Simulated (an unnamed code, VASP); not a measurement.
One calculation of BaMg4Sn3, two programs

```
Ba Mg Sn
1.0
     4.89931    0.00000    0.00000
     0.00000    4.89931    0.00000
     0.00000    0.00000    9.24773
Ba Mg Sn
1 4 3
Direct
  0.00000 0.00000 0.00000
  0.00000 0.50000 0.31879
  0.50000 0.00000 0.31879
  0.00000 0.50000 0.68121
  0.50000 0.00000 0.68121
  0.00000 0.00000 0.50000
  0.50000 0.50000 0.14723
  0.50000 0.50000 0.85277
```

The cell was built by a generator and needn't be a form met in nature.

Alike in both runs: task single point; functional PBE; dispersion D3(BJ); k mesh 4 × 4 × 2; no spin polarisation.

|  | VASP | unnamed code |
| --- | --- | --- |
| version | VASP 6.6.1 | unnamed code |
| potentials or method | VASP PAW PBE potentials, release 64 (Ba_sv, Mg, Sn_d) | PAW plane waves |
| plane-wave cutoff (eV) | 520 | 420 |
| occupations | fermi-dirac, width 0.1 eV | fermi-dirac |
| valence electrons in the cell | 60 | 92 |

|  | VASP | unnamed code | unnamed code less VASP |
| --- | --- | --- | --- |
| gap on the k mesh at the Fermi level (eV) | none | none | - |
| pressure (GPa) | -0.6 | -0.6 | -0.04 |
| largest component of the traceless stress (GPa) | 0.75 | 0.76 | +0.007 |
| rms of the force components (eV/Å) | 0.271 | 0.264 | -0.0069 |
| dispersion energy (meV/atom) | -307.5 | -307.5 | -0.10 |

Atom by atom the forces differ by 0.008 eV/Å (rms over components). A gap of «none» marks a metal or a gap that the smearing closes. The two sets of potentials don't hold the same shells in valence.

Caveats: pairwise dispersion overbinds metals, which lowers pressure and volume. Spin-orbit coupling is left out, which matters for the levels of Ba.

Run times:

- unnamed code: 9.2 s of wall time on 1 thread of an Arm Neoverse V1, started by `dft run input.yaml --threads 1 --pin off --max-ram 2560MiB --backend cpu --events-out ev --progress --plain --runs-dir out`.

Each run was timed once on a shared host, so it is rough. A time includes anything else that the run computed. The unnamed code was a development build. These times show the scale of the cost.
